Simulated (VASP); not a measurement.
Method: optB88-vdW, VASP's PBE PAW potentials (set 64) (plane waves; VASP).

VASP input:

**POSCAR**
```
GaAs
1
    0.0000000000     2.8127551121     2.8127551121
    2.8127551121     0.0000000000     2.8127551121
    2.8127551121     2.8127551121     0.0000000000
Ga As
1 1
Direct
  0.0000000000   0.0000000000   0.0000000000
  0.2500000000   0.2500000000   0.2500000000
```

**INCAR**
```
! general
SYSTEM  =GaAs
PREC    =Accurate
ENCUT   =520
LREAL   =.False.
LASPH   =.True.

! electronic loop
EDIFF   =1E-7
NELM    =100
ALGO    =Normal
LMAXMIX =4

! smearing
ISMEAR  =1
SIGMA   =0.1

! functional
GGA     =BO
LUSE_VDW=.True.
AGGAC   =0.0
PARAM1  =0.1833333333
PARAM2  =0.22

! ions
ISIF    =2

! output
LWAVE   =.False.
LCHARG  =.False.
```

File KPOINTS:
```
Automatic mesh
0
Gamma
11 11 11
0 0 0
```

POTCAR, in this order: Ga_d As (PBE.64 set). Program: vasp_std.

Output of the run:

**OSZICAR**
```
       N       E                     dE             d eps       ncg     rms          rms(c)
DAV:   1     0.909443075665E+02    0.90944E+02   -0.93787E+03  1464   0.194E+03
DAV:   2     0.343590716507E+01   -0.87508E+02   -0.84904E+02  1606   0.351E+02
DAV:   3    -0.323845167924E+01   -0.66744E+01   -0.66261E+01  1801   0.781E+01
DAV:   4    -0.335602541580E+01   -0.11757E+00   -0.11749E+00  1667   0.117E+01
DAV:   5    -0.335806574178E+01   -0.20403E-02   -0.20402E-02  1799   0.133E+00    0.283E+00
DAV:   6    -0.319139868795E+01    0.16667E+00   -0.27165E-01  2132   0.849E+00    0.168E+00
DAV:   7    -0.316404663009E+01    0.27352E-01   -0.92209E-02  1724   0.209E+00    0.550E-01
DAV:   8    -0.316363791688E+01    0.40871E-03   -0.95052E-03  1656   0.134E+00    0.102E-01
DAV:   9    -0.316379612492E+01   -0.15821E-03   -0.10308E-03  1751   0.466E-01    0.469E-02
DAV:  10    -0.316381976098E+01   -0.23636E-04   -0.57267E-05  2096   0.976E-02    0.260E-02
DAV:  11    -0.316383855267E+01   -0.18792E-04   -0.21759E-05  1511   0.530E-02    0.154E-03
DAV:  12    -0.316383868309E+01   -0.13042E-06   -0.55748E-07  1826   0.130E-02    0.866E-04
DAV:  13    -0.316383878424E+01   -0.10115E-06   -0.14144E-07  1352   0.321E-03    0.337E-04
DAV:  14    -0.316383877258E+01    0.11657E-07   -0.30894E-09   853   0.606E-04
   1 F= -.31638388E+01 E0= -.31638604E+01  d E =0.649187E-04
```

OUTCAR:
```
------------------------ aborting loop because EDIFF is reached ----------------------------------------
  FORCE on cell =-STRESS in cart. coord.  units (eV):
  Direction    XX          YY          ZZ          XY          YZ          ZX
  --------------------------------------------------------------------------------------
  Total        1.2106908      1.2106908      1.2106908      0.0000000      0.0000000      0.0000000
  in kB       43.5830955     43.5830955     43.5830955      0.0000000      0.0000000      0.0000000
  external PRESSURE =      43.5830955 kB  Pullay stress =       0.0000000 kB
  volume of cell :       44.51
      direct lattice vectors                 reciprocal lattice vectors
     0.000000000  2.812755112  2.812755112    -0.177761654  0.177761654  0.177761654
     2.812755112  0.000000000  2.812755112     0.177761654 -0.177761654  0.177761654
     2.812755112  2.812755112  0.000000000     0.177761654  0.177761654 -0.177761654
  FREE ENERGIE OF THE ION-ELECTRON SYSTEM (eV)
  ---------------------------------------------------
  free  energy   TOTEN  =        -3.1638387726 eV

  energy  without entropy=       -3.1639036912  energy(sigma->0) =       -3.16386041
```
(Selected blocks of OUTCAR.)

OUTCAR:
```
 val. band max:        3.9511807880   @ k =   0.0000   0.0000   0.0000

 cond. band min:       4.4339865611   @ k =   0.0000   0.0000   0.0000


 Fermi energy:         4.0124533737

 k-point     1 :       0.0000    0.0000    0.0000
  band No.  band energies     occupation
      1     -11.0291      2.00000
      2     -11.0291      2.00000
      3     -11.0291      2.00000
      4     -10.9477      2.00000
      5     -10.9477      2.00000
      6      -8.9112      2.00000
      7       3.9512      1.85130
      8       3.9512      1.85130
      9       3.9512      1.85129
     10       4.4340     -0.00000
     11       7.6728      0.00000
     12       7.6728      0.00000
     13       7.6728      0.00000

 k-point     2 :       0.0909    0.0000    0.0000
  band No.  band energies     occupation
      1     -11.0365      2.00000
      2     -11.0271      2.00000
      3     -11.0271      2.00000
      4     -10.9478      2.00000
      5     -10.9478      2.00000
      6      -8.8127      2.00000
      7       2.5749      2.00000
      8       3.8148      2.01724
      9       3.8148      2.01724
     10       5.3491     -0.00000
     11       7.8736      0.00000
     12       7.8736      0.00000
     13       7.8825      0.00000

 k-point     3 :       0.1818    0.0000    0.0000
  band No.  band energies     occupation
      1     -11.0553      2.00000
      2     -11.0220      2.00000
      3     -11.0220      2.00000
      4     -10.9478      2.00000
      5     -10.9478      2.00000
      6      -8.5272      2.00000
      7       0.9245      2.00000
      8       3.5068      2.00000
      9       3.5068      2.00000
     10       5.5444     -0.00000
     11       8.2975      0.00000
     12       8.2975      0.00000
     13       8.8674      0.00000

 k-point     4 :       0.2727    0.0000    0.0000
  band No.  band energies     occupation
      1     -11.0779      2.00000
      2     -11.0162      2.00000
      3     -11.0162      2.00000
...
```

The compound is GaAs in the zinc blende structure. This cell is one point of a volume scan, at 0.94 of the reference volume.
